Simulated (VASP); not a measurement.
VASP runs on MnSb (NiAs type) share one base input (PBE GGA, plane waves, VASP's PBE PAW potentials (set 64)) and change the settings named in each case.

**INCAR**
```
SYSTEM = MnSb
PREC = Accurate
ENCUT = 400
EDIFF = 1E-6
NELM = 100
ALGO = Normal
LREAL = .FALSE.
LASPH = .TRUE.
ISMEAR = 1
SIGMA = 0.1
GGA = PE
LMAXMIX = 4
ISPIN = 2
MAGMOM = 3.6 3.6 0.0 0.0
LORBIT = 10
LWAVE = .FALSE.
LCHARG = .FALSE.
ISIF = 2
```

File KPOINTS:
```
Automatic mesh
0
Gamma
8 8 5
0 0 0
```

**POSCAR**
```
MnSb
5.9004630
  0.3492049692  -0.6118196148   0.0000000000
  0.3492049692   0.6118196148   0.0000000000
  0.0000000000   0.0000000000   1.0000000000
Mn Sb
2 2
Cartesian
  0.0000000000   0.0000000000   0.5000000000
  0.0000000000   0.0000000000   0.0000000000
  0.3492049692   0.2039402795   0.2500000000
  0.3563888138  -0.2039402795   0.7500000000
```

POTCAR, in this order: Mn_pv Sb (PBE.64 set). Program: vasp_std.

```tsv
change	E(σ→0) (eV/atom)	pressure (GPa)	largest force (eV/Å)	moment (μB)	−TS (eV)	irreducible k-points
base run	-6.5641	-3.80	0.229	6.95	-0.0009	102
KPOINTS 1×1×1 Γ-centred mesh	-4.2478	-10.14	0.888	4.00	0.0016	1
KPOINTS 2×2×1 Γ-centred mesh	-6.6825	-7.91	0.181	6.50	0.0016	4
KPOINTS 5×5×3 Γ-centred mesh	-6.5667	-3.34	0.235	7.08	0.0015	26
KPOINTS 7×7×4 Γ-centred mesh	(withheld)	(withheld)	(withheld)	(withheld)	(withheld)	75
KPOINTS 9×9×6 Γ-centred mesh	(withheld)	(withheld)	(withheld)	(withheld)	(withheld)	164
```

**Question.** What belongs in the gaps?

**Answer.** 
- KPOINTS 9×9×6 Γ-centred mesh, E(σ→0) (eV/atom): -6.5647
- KPOINTS 9×9×6 Γ-centred mesh, pressure (GPa): -4.73
- KPOINTS 9×9×6 Γ-centred mesh, largest force (eV/Å): 0.228
- KPOINTS 9×9×6 Γ-centred mesh, moment (μB): 6.70
- KPOINTS 9×9×6 Γ-centred mesh, −TS (eV): 0.0003
- KPOINTS 7×7×4 Γ-centred mesh, E(σ→0) (eV/atom): -6.5659
- KPOINTS 7×7×4 Γ-centred mesh, pressure (GPa): -4.62
- KPOINTS 7×7×4 Γ-centred mesh, largest force (eV/Å): 0.234
- KPOINTS 7×7×4 Γ-centred mesh, moment (μB): 6.75
- KPOINTS 7×7×4 Γ-centred mesh, −TS (eV): 0.0000

The moments were started parallel, and other spin orders were not tried in this run. Unless said otherwise, spin-orbit coupling is left out, though it shifts the bands of the heavy elements here.

Left out are runs that ran out of time, are held back, or changed the cell or the kind of run, fixed moments of cells without a moment, rows past the twelfth, gaps on odd meshes, pressures of charged cells and columns that move by less than the noise.

The compound is MnSb in the NiAs type structure. The cell was not relaxed at this level, it is distorted from the ideal structure.
